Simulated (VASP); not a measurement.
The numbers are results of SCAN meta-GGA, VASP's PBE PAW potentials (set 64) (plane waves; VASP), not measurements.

A VASP calculation is set up with these files.

File KPOINTS:
```
kpoints
0
gamma
  9 9 9
```

**POSCAR**
```
Rb
1
   -2.9120946705     2.9120946705     2.9120946705
    2.9120946705    -2.9120946705     2.9120946705
    2.9120946705     2.9120946705    -2.9120946705
Rb
1
Direct
  0.0000000000   0.0000000000   0.0000000000
```

**INCAR**
```
SYSTEM = Rb
PREC = Accurate
ENCUT = 520
EDIFF = 1E-7
NELM = 100
ALGO = Normal
LREAL = .FALSE.
LASPH = .TRUE.
ISMEAR = 1
SIGMA = 0.1
METAGGA = SCAN
LMIXTAU = .TRUE.
LMAXMIX = 4
LWAVE = .FALSE.
LCHARG = .FALSE.
ISIF = 2
```

POTCAR, in this order: Rb_sv (PBE.64 set). Program: vasp_std.

The run wrote:

**OSZICAR**
```
       N       E                     dE             d eps       ncg     rms          rms(c)
DAV:   1     0.284590732493E+02    0.28459E+02   -0.34154E+03   560   0.847E+02
DAV:   2    -0.211139852294E+02   -0.49573E+02   -0.48880E+02   632   0.145E+02
DAV:   3    -0.241949182433E+02   -0.30809E+01   -0.30764E+01   736   0.426E+01
DAV:   4    -0.243445714620E+02   -0.14965E+00   -0.14965E+00   968   0.744E+00
DAV:   5    -0.243451967674E+02   -0.62531E-03   -0.62522E-03   808   0.480E-01    0.197E+00
DAV:   6    -0.207375615530E+02    0.36076E+01   -0.62642E-01   560   0.908E+00    0.132E+00
DAV:   7    -0.202006982557E+02    0.53686E+00   -0.31031E+00   840   0.110E+01    0.158E+00
DAV:   8    -0.207405135600E+02   -0.53982E+00   -0.77523E-01  1008   0.624E+00    0.157E+00
DAV:   9    -0.207118225025E+02    0.28691E-01   -0.50273E-02   576   0.371E+00    0.126E+00
DAV:  10    -0.205368793563E+02    0.17494E+00   -0.24067E-01   584   0.554E+00    0.214E+00
DAV:  11    -0.206210190707E+02   -0.84140E-01   -0.24538E-01   560   0.775E+00    0.344E+00
DAV:  12    -0.206643915544E+02   -0.43372E-01   -0.57316E-01   584   0.716E+00    0.294E-01
DAV:  13    -0.207081601233E+02   -0.43769E-01   -0.22592E-01   568   0.596E+00    0.531E-01
DAV:  14    -0.206997414249E+02    0.84187E-02   -0.82655E-03   888   0.792E-01    0.537E-01
DAV:  15    -0.207832543219E+02   -0.83513E-01   -0.24760E-02   568   0.288E+00    0.573E-01
DAV:  16    -0.204687937012E+02    0.31446E+00   -0.20400E-01   560   0.480E+00    0.863E-01
DAV:  17    -0.205249514208E+02   -0.56158E-01   -0.97452E-03   608   0.134E+00    0.903E-01
DAV:  18    -0.206562849586E+02   -0.13133E+00   -0.49283E-02   568   0.279E+00    0.152E-01
DAV:  19    -0.206840867118E+02   -0.27802E-01   -0.13879E-02   600   0.134E+00    0.850E-02
DAV:  20    -0.206823075700E+02    0.17791E-02   -0.11620E-03   632   0.494E-01    0.649E-02
DAV:  21    -0.206802159829E+02    0.20916E-02   -0.91517E-05   968   0.967E-02    0.626E-02
DAV:  22    -0.207248130918E+02   -0.44597E-01   -0.45534E-02   560   0.190E+00    0.102E-01
DAV:  23    -0.207257047256E+02   -0.89163E-03   -0.99252E-04   872   0.237E-01    0.101E-01
DAV:  24    -0.207162493145E+02    0.94554E-02   -0.99852E-03   560   0.155E+00    0.115E-01
DAV:  25    -0.207167951451E+02   -0.54583E-03   -0.23335E-03   560   0.800E-01    0.861E-02
DAV:  26    -0.207284530796E+02   -0.11658E-01   -0.60728E-03   560   0.726E-01    0.709E-02
DAV:  27    -0.207357141548E+02   -0.72611E-02   -0.83349E-03   560   0.890E-01    0.653E-02
DAV:  28    -0.207319000886E+02    0.38141E-02   -0.24924E-03   560   0.655E-01    0.613E-02
DAV:  29    -0.207346639019E+02   -0.27638E-02   -0.84842E-03   560   0.101E+00    0.691E-02
DAV:  30    -0.207318486385E+02    0.28153E-02   -0.22218E-02   560   0.171E+00    0.855E-02
DAV:  31    -0.207386632440E+02   -0.68146E-02   -0.28133E-02   560   0.163E+00    0.806E-02
DAV:  32    -0.207340143852E+02    0.46489E-02   -0.98703E-03   560   0.887E-01    0.835E-02
DAV:  33    -0.207341423292E+02   -0.12794E-03   -0.11404E-03   560   0.477E-01    0.805E-02
DAV:  34    -0.207364999425E+02   -0.23576E-02   -0.26768E-03   560   0.509E-01    0.799E-02
DAV:  35    -0.207376059622E+02   -0.11060E-02   -0.46295E-04   560   0.206E-01    0.811E-02
DAV:  36    -0.207376575216E+02   -0.51559E-04   -0.26265E-05   856   0.308E-02    0.798E-02
DAV:  37    -0.207383421853E+02   -0.68466E-03   -0.27846E-04   560   0.151E-01    0.829E-02
DAV:  38    -0.207379881352E+02    0.35405E-03   -0.47968E-05   560   0.684E-02    0.831E-02
DAV:  39    -0.207373601996E+02    0.62794E-03   -0.28264E-04   560   0.206E-01    0.832E-02
DAV:  40    -0.207371977583E+02    0.16244E-03   -0.95854E-04   560   0.408E-01    0.775E-02
DAV:  41    -0.207353489889E+02    0.18488E-02   -0.14387E-03   560   0.389E-01    0.725E-02
DAV:  42    -0.207356946088E+02   -0.34562E-03   -0.18005E-03   560   0.577E-01    0.641E-02
DAV:  43    -0.207338386365E+02    0.18560E-02   -0.87966E-03   560   0.122E+00    0.442E-02
DAV:  44    -0.207321858724E+02    0.16528E-02   -0.79903E-03   560   0.105E+00    0.312E-02
DAV:  45    -0.207335610858E+02   -0.13752E-02   -0.52689E-03   560   0.831E-01    0.198E-02
DAV:  46    -0.207322779191E+02    0.12832E-02   -0.67322E-03   560   0.969E-01    0.224E-02
DAV:  47    -0.207322093143E+02    0.68605E-04   -0.17517E-03   560   0.599E-01    0.268E-02
DAV:  48    -0.207323832048E+02   -0.17389E-03   -0.19447E-03   560   0.647E-01    0.273E-02
DAV:  49    -0.207322999973E+02    0.83207E-04   -0.96789E-04   560   0.453E-01    0.292E-02
DAV:  50    -0.207323317227E+02   -0.31725E-04   -0.95100E-04   560   0.498E-01    0.235E-02
DAV:  51    -0.207325832454E+02   -0.25152E-03   -0.10507E-03   560   0.481E-01    0.208E-02
DAV:  52    -0.207325419604E+02    0.41285E-04   -0.13488E-04   624   0.167E-01    0.167E-02
DAV:  53    -0.207325344011E+02    0.75593E-05   -0.17809E-04   560   0.207E-01    0.122E-02
DAV:  54    -0.207323132808E+02    0.22112E-03   -0.91454E-04   560   0.433E-01    0.692E-03
DAV:  55    -0.207322986572E+02    0.14624E-04   -0.14246E-03   560   0.477E-01    0.775E-03
DAV:  56    -0.207323149145E+02   -0.16257E-04   -0.16135E-04   560   0.174E-01    0.720E-03
DAV:  57    -0.207322973195E+02    0.17595E-04   -0.71229E-05   560   0.119E-01    0.610E-03
DAV:  58    -0.207322367922E+02    0.60527E-04   -0.18919E-04   560   0.179E-01    0.342E-03
DAV:  59    -0.207322263419E+02    0.10450E-04   -0.18619E-04   560   0.204E-01    0.177E-03
DAV:  60    -0.207322174212E+02    0.89207E-05   -0.11519E-04   560   0.155E-01    0.249E-03
DAV:  61    -0.207322132594E+02    0.41617E-05   -0.50721E-05   560   0.105E-01    0.154E-03
DAV:  62    -0.207322120676E+02    0.11918E-05   -0.17905E-05   560   0.617E-02    0.147E-03
DAV:  63    -0.207322116495E+02    0.41808E-06   -0.20178E-05   560   0.689E-02    0.135E-03
DAV:  64    -0.207322100681E+02    0.15814E-05   -0.69774E-06   576   0.383E-02    0.112E-03
DAV:  65    -0.207322098392E+02    0.22894E-06   -0.12631E-06   576   0.157E-02    0.945E-04
DAV:  66    -0.207322106326E+02   -0.79339E-06   -0.64585E-06   560   0.373E-02    0.642E-04
DAV:  67    -0.207322099532E+02    0.67944E-06   -0.61867E-06   560   0.327E-02    0.264E-04
DAV:  68    -0.207322100120E+02   -0.58808E-07   -0.24405E-06   560   0.241E-02    0.304E-04
DAV:  69    -0.207322098235E+02    0.18844E-06   -0.19980E-06   560   0.213E-02    0.257E-04
DAV:  70    -0.207322098820E+02   -0.58495E-07   -0.51858E-07   560   0.123E-02
   1 F= -.20732210E+02 E0= -.20732025E+02  d E =-.553826E-03
```

OUTCAR:
```
------------------------ aborting loop because EDIFF is reached ----------------------------------------
  FORCE on cell =-STRESS in cart. coord.  units (eV):
  Direction    XX          YY          ZZ          XY          YZ          ZX
  --------------------------------------------------------------------------------------
  Total       -0.0907359     -0.0907359     -0.0907359     -0.0000000     -0.0000000      0.0000000
  in kB       -1.4716803     -1.4716803     -1.4716803     -0.0000000     -0.0000000      0.0000000
  external PRESSURE =      -1.4716803 kB  Pullay stress =       0.0000000 kB
  volume of cell :       98.78
      direct lattice vectors                 reciprocal lattice vectors
    -2.912094671  2.912094671  2.912094671     0.000000000  0.171697715  0.171697715
     2.912094671 -2.912094671  2.912094671     0.171697715  0.000000000  0.171697715
     2.912094671  2.912094671 -2.912094671     0.171697715  0.171697715  0.000000000
 POSITION                                       TOTAL-FORCE (eV/Angst)
 -----------------------------------------------------------------------------------
      0.00000      0.00000      0.00000         0.000000      0.000000      0.000000
 -----------------------------------------------------------------------------------
    total drift:                               -0.000000     -0.000000     -0.000000
  FREE ENERGIE OF THE ION-ELECTRON SYSTEM (eV)
  ---------------------------------------------------
  free  energy   TOTEN  =       -20.7322098820 eV

  energy  without entropy=      -20.7316560562  energy(sigma->0) =      -20.73202527
```
(Selected blocks of OUTCAR.)

The compound is Rb in the bcc structure. This cell is one point of a volume scan, at 1.06 of the reference volume.
